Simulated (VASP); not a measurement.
Output of a VASP run:

**OSZICAR**
```
...
DAV:   2    -0.212461287580E+03   -0.74540E-04   -0.97117E-04  4816   0.125E-01    0.303E-02
DAV:   3    -0.212461277348E+03    0.10232E-04   -0.19132E-05  3048   0.341E-02    0.161E-02
DAV:   4    -0.212461276373E+03    0.97551E-06   -0.24659E-05  3144   0.259E-02
   6 F= -.21246128E+03 E0= -.21246089E+03  d E =-.542908E-03
       N       E                     dE             d eps       ncg     rms          rms(c)
DAV:   1    -0.212461433907E+03   -0.15656E-03   -0.68701E-02  3680   0.118E+00    0.467E-02
DAV:   2    -0.212461524579E+03   -0.90672E-04   -0.11671E-03  4832   0.138E-01    0.334E-02
DAV:   3    -0.212461512732E+03    0.11847E-04   -0.23107E-05  3248   0.370E-02    0.178E-02
DAV:   4    -0.212461511664E+03    0.10678E-05   -0.28869E-05  3376   0.279E-02
   7 F= -.21246151E+03 E0= -.21246113E+03  d E =-.778200E-03
       N       E                     dE             d eps       ncg     rms          rms(c)
DAV:   1    -0.212462023695E+03   -0.51096E-03   -0.84061E-02  3670   0.129E+00    0.539E-02
DAV:   2    -0.212462111938E+03   -0.88243E-04   -0.13251E-03  4767   0.147E-01    0.374E-02
DAV:   3    -0.212462096978E+03    0.14960E-04   -0.40329E-05  3870   0.414E-02    0.187E-02
DAV:   4    -0.212462096326E+03    0.65191E-06   -0.25567E-05  3125   0.240E-02
   8 F= -.21246210E+03 E0= -.21246171E+03  d E =-.584662E-03
       N       E                     dE             d eps       ncg     rms          rms(c)
DAV:   1    -0.212462265423E+03   -0.16844E-03   -0.30987E-01  3660   0.247E+00    0.102E-01
DAV:   2    -0.212462580562E+03   -0.31514E-03   -0.47844E-03  4779   0.279E-01    0.713E-02
DAV:   3    -0.212462524455E+03    0.56107E-04   -0.14115E-04  4414   0.793E-02    0.351E-02
DAV:   4    -0.212462522813E+03    0.16425E-05   -0.99542E-05  4439   0.458E-02
   9 F= -.21246252E+03 E0= -.21246213E+03  d E =-.101115E-02
       N       E                     dE             d eps       ncg     rms          rms(c)
DAV:   1    -0.212462821139E+03   -0.29668E-03   -0.10679E-01  3680   0.141E+00    0.594E-02
DAV:   2    -0.212462921989E+03   -0.10085E-03   -0.15332E-03  4592   0.157E-01    0.418E-02
DAV:   3    -0.212462906185E+03    0.15804E-04   -0.47905E-05  3992   0.413E-02    0.231E-02
DAV:   4    -0.212462905554E+03    0.63077E-06   -0.26498E-05  3203   0.243E-02
  10 F= -.21246291E+03 E0= -.21246251E+03  d E =-.382742E-03
       N       E                     dE             d eps       ncg     rms          rms(c)
DAV:   1    -0.212462947438E+03   -0.41254E-04   -0.11897E-01  3670   0.149E+00    0.619E-02
DAV:   2    -0.212463056749E+03   -0.10931E-03   -0.16818E-03  4643   0.164E-01    0.436E-02
DAV:   3    -0.212463038857E+03    0.17893E-04   -0.50222E-05  4150   0.431E-02    0.240E-02
DAV:   4    -0.212463038088E+03    0.76829E-06   -0.29493E-05  3459   0.258E-02
  11 F= -.21246304E+03 E0= -.21246264E+03  d E =-.515276E-03
       N       E                     dE             d eps       ncg     rms          rms(c)
DAV:   1    -0.212463354404E+03   -0.31555E-03   -0.76298E-02  3701   0.118E+00    0.555E-02
DAV:   2    -0.212463437509E+03   -0.83104E-04   -0.12602E-03  4582   0.146E-01    0.369E-02
DAV:   3    -0.212463426051E+03    0.11457E-04   -0.51894E-05  4155   0.373E-02    0.211E-02
DAV:   4    -0.212463425222E+03    0.82912E-06   -0.17718E-05  2818   0.190E-02
  12 F= -.21246343E+03 E0= -.21246303E+03  d E =-.387134E-03
```

### OUTCAR
```
------------------------ aborting loop because EDIFF is reached ----------------------------------------
  FORCE on cell =-STRESS in cart. coord.  units (eV):
  Direction    XX          YY          ZZ          XY          YZ          ZX
  --------------------------------------------------------------------------------------
  Total       15.9273419     -4.6784295     -1.5219559      0.0000000      0.0000000     -0.0000000
  in kB       93.6340545    -27.5036680     -8.9473123      0.0000000      0.0000000     -0.0000000
  external PRESSURE =      19.0610247 kB  Pullay stress =       0.0000000 kB
  volume of cell :      272.53
      direct lattice vectors                 reciprocal lattice vectors
     3.573245538  0.000000000  0.000000000     0.279857622  0.000000000  0.000000000
     0.000000000  2.526666262  0.000000000     0.000000000  0.395778427  0.000000000
     0.000000000  0.000000000 30.186260399     0.000000000  0.000000000  0.033127654
 POSITION                                       TOTAL-FORCE (eV/Angst)
 -----------------------------------------------------------------------------------
      0.55362      0.00000     21.87569        -0.013122     -0.000000     -0.014807
      1.23301      1.26333     21.87569         0.013122     -0.000000     -0.014807
      2.26820      1.26333     20.81658         0.003090      0.000000     -0.027703
      3.09167      0.00000     20.81658        -0.003090     -0.000000     -0.027703
      0.44936      0.00000     19.51603         0.014595      0.000000      0.015041
      1.33726      1.26333     19.51603        -0.014595     -0.000000      0.015041
      2.23471      1.26333     18.25590        -0.006442     -0.000000      0.021761
      3.12515      2.52667     18.25590         0.006442     -0.000000      0.021761
      0.44698      0.00000     16.98962         0.002863     -0.000000      0.002626
      1.33964      1.26333     16.98962        -0.002863      0.000000      0.002626
      2.23327      1.26333     15.72554         0.004499      0.000000      0.004495
      3.12660      2.52667     15.72554        -0.004499     -0.000000      0.004495
      0.44664      0.00000     14.46072         0.004499      0.000000     -0.004495
      1.33998      1.26333     14.46072        -0.004499     -0.000000     -0.004495
      2.23361      1.26333     13.19664         0.002863     -0.000000     -0.002626
      3.12626      0.00000     13.19664        -0.002863      0.000000     -0.002626
      0.44809      0.00000     11.93036        -0.006442     -0.000000     -0.021761
      1.33853      1.26333     11.93036         0.006442     -0.000000     -0.021761
      2.23599      1.26333     10.67023         0.014595     -0.000000     -0.015041
      3.12388      2.52667     10.67023        -0.014595     -0.000000     -0.015041
      0.48158      0.00000      9.36968         0.003090      0.000000      0.027703
      1.30504      1.26333      9.36968        -0.003090     -0.000000      0.027703
      2.34024      1.26333      8.31058        -0.013122     -0.000000      0.014807
      3.01963      2.52667      8.31058         0.013122     -0.000000      0.014807
 -----------------------------------------------------------------------------------
    total drift:                               -0.000000      0.000000      0.000000
  FREE ENERGIE OF THE ION-ELECTRON SYSTEM (eV)
  ---------------------------------------------------
  free  energy   TOTEN  =      -212.4634252222 eV

  energy  without entropy=     -212.4622407931  energy(sigma->0) =     -212.46303041

 reached required accuracy - stopping structural energy minimisation
```
(Selected blocks of OUTCAR.)

POSCAR:
```
C(110) slab
1
    3.5732455379     0.0000000000     0.0000000000
    0.0000000000     2.5266662624    -0.0000000000
   -0.0000000000    -0.0000000000    30.1862603991
C
24
Direct
  0.1552731469   0.0000000000   0.7250467733
  0.3447268531   0.5000000000   0.7250467733
  0.6341893912   0.5000000000   0.6900732003
  0.8658106088   0.0000000000   0.6900732003
  0.1261092553   0.0000000000   0.6469649878
  0.3738907447   0.5000000000   0.6469649878
  0.6250846394   0.5000000000   0.6051918254
  0.8749153606   0.0000000000   0.6051918254
  0.1249733759   0.0000000000   0.5631381170
  0.3750266241   0.5000000000   0.5631381170
  0.6247860998   0.5000000000   0.5210848929
  0.8752139002   0.0000000000   0.5210848929
  0.1247860998   1.0000000000   0.4789151071
  0.3752139002   0.5000000000   0.4789151071
  0.6249733759   0.5000000000   0.4368618830
  0.8750266241   0.0000000000   0.4368618830
  0.1250846394   0.0000000000   0.3948081746
  0.3749153606   0.5000000000   0.3948081746
  0.6261092553   0.5000000000   0.3530350122
  0.8738907447   0.0000000000   0.3530350122
  0.1341893912   0.0000000000   0.3099267997
  0.3658106088   0.5000000000   0.3099267997
  0.6552731469   0.5000000000   0.2749532267
  0.8447268531   0.0000000000   0.2749532267
```

Question: Write an INCAR and KPOINTS that could have produced this output.

Answer: Several could match; the one computed here: the input of the run itself, PBE GGA, plane waves, VASP's PBE PAW potentials (set 64).

**INCAR**
```
SYSTEM=C(110) slab
PREC=Normal; ENCUT=450; LREAL=Auto
LASPH=T
EDIFF=1E-5; NELM=100; NELMIN=4
ALGO=Normal
ISMEAR=1; SIGMA=0.1
GGA=PE
IBRION=2; NSW=120; ISIF=2
EDIFFG=-0.03
LWAVE=T; LCHARG=F
DIPOL=0.5 0.5 0.5
LDIPOL=T; IDIPOL=3
```

**KPOINTS**
```
Automatic mesh
0
Gamma
8 11 1
0 0 0
```

POTCAR, in this order: C (PBE.64 set). Program: vasp_std.

At this cut-off the stress carries a Pulay error, which pulls relaxed volumes low.

The cell is a thin slab with vacuum, built from C (diamond): (110) face.
